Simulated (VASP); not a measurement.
Computed with PBE GGA, VASP's PBE PAW potentials (set 64) (plane waves; VASP).

A VASP calculation is set up with these files.

**INCAR**
```
SYSTEM = Ho
PREC = Accurate
ENCUT = 240
EDIFF = 1E-6
NELM = 100
ALGO = Normal
LREAL = .FALSE.
LASPH = .TRUE.
ISMEAR = 0
SIGMA = 0.2
GGA = PE
LMAXMIX = 6
LWAVE = .FALSE.
LCHARG = .FALSE.
ISIF = 2
```

### POSCAR
```
Ho
3.6309180
  1.0000000000   0.0000000000   0.0000000000
 -0.5000000000   0.8660253412   0.0000000000
  0.0000000000   0.0000000000   3.2175064267
Ho
4
Cart
  0.0000000000   0.0000000000   0.0000000000
  0.0000000000   0.0000000000   1.6087532134
 -0.0000005000   0.5773505162   0.8043766067
  0.5000005000   0.2886748251   2.4131298201
```

### KPOINTS
```
Automatic mesh
0
Gamma
6 6 6
0.5 0.5 0.5
```

POTCAR, in this order: Ho_3 (PBE.64 set). Program: vasp_std.

What VASP printed:

OUTCAR:
```
 ion  position               nearest neighbor table
   1  0.000  0.000  0.000-   3 3.60   4 3.60   3 3.60   4 3.60   4 3.60   3 3.60
   2  0.000  0.000  0.500-   3 3.60   4 3.60   3 3.60   4 3.60   4 3.60   3 3.60
   3  0.333  0.667  0.250-   1 3.60   2 3.60   1 3.60   2 3.60   1 3.60   2 3.60
   4  0.667  0.333  0.750-   1 3.60   2 3.60   1 3.60   2 3.60   1 3.60   2 3.60
  LATTYP: Found a hexagonal cell.
 ALAT       =     3.6309180000
 C/A-ratio  =     3.2175064267
 Subroutine PRICEL returns:
 Original cell was already a primitive cell.
 Subroutine GETGRP returns: Found 24 space group operations
The static configuration has the point symmetry D_3d.
 The point group associated with its full space group is D_6h.
The dynamic configuration has the point symmetry D_3d.
 Subroutine INISYM returns: Found 24 space group operations
 Subroutine IBZKPT returns following result:
 Found     36 irreducible k-points:

 Following reciprocal coordinates:
            Coordinates               Weight
  0.083333  0.083333  0.083333     12.000000
  0.250000  0.083333  0.083333     24.000000
  0.416667  0.083333  0.083333     24.000000
 -0.416667  0.083333  0.083333     24.000000
 -0.250000  0.083333  0.083333     24.000000
 -0.083333  0.083333  0.083333     12.000000
  0.250000  0.250000  0.083333     12.000000
  0.416667  0.250000  0.083333     24.000000
 -0.416667  0.250000  0.083333     24.000000
 -0.250000  0.250000  0.083333     12.000000
  0.416667  0.416667  0.083333     12.000000
 -0.416667  0.416667  0.083333     12.000000
  0.083333  0.083333  0.250000     12.000000
  0.250000  0.083333  0.250000     24.000000
  0.416667  0.083333  0.250000     24.000000
 -0.416667  0.083333  0.250000     24.000000
 -0.250000  0.083333  0.250000     24.000000
 -0.083333  0.083333  0.250000     12.000000
  0.250000  0.250000  0.250000     12.000000
  0.416667  0.250000  0.250000     24.000000
...
```

File OSZICAR:
```
       N       E                     dE             d eps       ncg     rms          rms(c)
DAV:   1     0.109152227600E+03    0.10915E+03   -0.12103E+04  2398   0.944E+02
DAV:   2    -0.704238128930E+01   -0.11619E+03   -0.11395E+03  2430   0.462E+02
DAV:   3    -0.170784419557E+02   -0.10036E+02   -0.97360E+01  2840   0.936E+01
DAV:   4    -0.178463182100E+02   -0.76788E+00   -0.73944E+00  2816   0.170E+01
DAV:   5    -0.179741256480E+02   -0.12781E+00   -0.12356E+00  2828   0.612E+00    0.312E+01
DAV:   6    -0.179858529331E+02   -0.11727E-01   -0.27768E-01  2480   0.281E+00    0.184E+01
DAV:   7    -0.180028392185E+02   -0.16986E-01   -0.15175E-01  2320   0.369E+00    0.561E-01
DAV:   8    -0.180043539323E+02   -0.15147E-02   -0.21841E-02  2448   0.929E-01    0.306E-01
DAV:   9    -0.180044786603E+02   -0.12473E-03   -0.51516E-03  2560   0.477E-01    0.302E-01
DAV:  10    -0.180045929419E+02   -0.11428E-03   -0.13083E-03  2624   0.141E-01    0.135E-02
DAV:  11    -0.180046434492E+02   -0.50507E-04   -0.50748E-04  2728   0.637E-02    0.130E-02
DAV:  12    -0.180046643474E+02   -0.20898E-04   -0.21271E-04  1544   0.220E-02    0.421E-03
DAV:  13    -0.180046731558E+02   -0.88084E-05   -0.86256E-05  1440   0.214E-02    0.108E-03
DAV:  14    -0.180046767583E+02   -0.36025E-05   -0.35994E-05  1440   0.935E-03    0.708E-04
DAV:  15    -0.180046783212E+02   -0.15630E-05   -0.15222E-05  1440   0.966E-03    0.396E-04
DAV:  16    -0.180046789913E+02   -0.67011E-06   -0.64701E-06  1440   0.480E-03
   1 F= -.18004679E+02 E0= -.17937868E+02  d E =-.133623E+00
```

### OUTCAR
```
------------------------ aborting loop because EDIFF is reached ----------------------------------------
  FORCE on cell =-STRESS in cart. coord.  units (eV):
  Direction    XX          YY          ZZ          XY          YZ          ZX
  --------------------------------------------------------------------------------------
  Total       -2.2472976     -2.2472973     -2.2721091      0.0000000     -0.0000000     -0.0000000
  in kB      -26.9942845    -26.9942806    -27.2923171      0.0000000     -0.0000000     -0.0000000
  external PRESSURE =     -27.0936274 kB  Pullay stress =       0.0000000 kB
  volume of cell :      133.38
      direct lattice vectors                 reciprocal lattice vectors
     3.630918000  0.000000000  0.000000000     0.275412444  0.159009460  0.000000000
    -1.815459000  3.144467000  0.000000000     0.000000000  0.318018920  0.000000000
     0.000000000  0.000000000 11.682502000     0.000000000  0.000000000  0.085598102
 POSITION                                       TOTAL-FORCE (eV/Angst)
 -----------------------------------------------------------------------------------
      0.00000      0.00000      0.00000         0.000000      0.000000      0.000000
      0.00000      0.00000      5.84125        -0.000000      0.000000      0.000000
     -0.00000      2.09631      2.92063         0.000000      0.000000      0.000000
      1.81546      1.04815      8.76188        -0.000000     -0.000000      0.000000
 -----------------------------------------------------------------------------------
    total drift:                                0.000000     -0.000000      0.000000
  FREE ENERGIE OF THE ION-ELECTRON SYSTEM (eV)
  ---------------------------------------------------
  free  energy   TOTEN  =       -18.0046789913 eV

  energy  without entropy=      -17.8710563209  energy(sigma->0) =      -17.93786766
```
(Selected blocks of OUTCAR.)

The 4f electrons are frozen in the core of the lanthanide potential, so the 4f levels and their magnetism are missing from this metal. At this cut-off the stress carries a Pulay error, which pulls relaxed volumes low.

The structure was generated: Ho was put into an ordered model structure, which need not be its known phase. The cell was not relaxed at this level. The k-mesh is coarse (spacing up to 0.33 per Å, 2π included), so the numbers may not be converged in it. The run is one of a series of settings (ENCUT = 240, ISPIN removed, the spin start removed, KPOINTS 6×6×6 Γ-centred mesh shifted by (0.5, 0.5, 0.5), POTCAR Ho_3 (PBE.64 set) against the base run), some of them coarse on purpose.
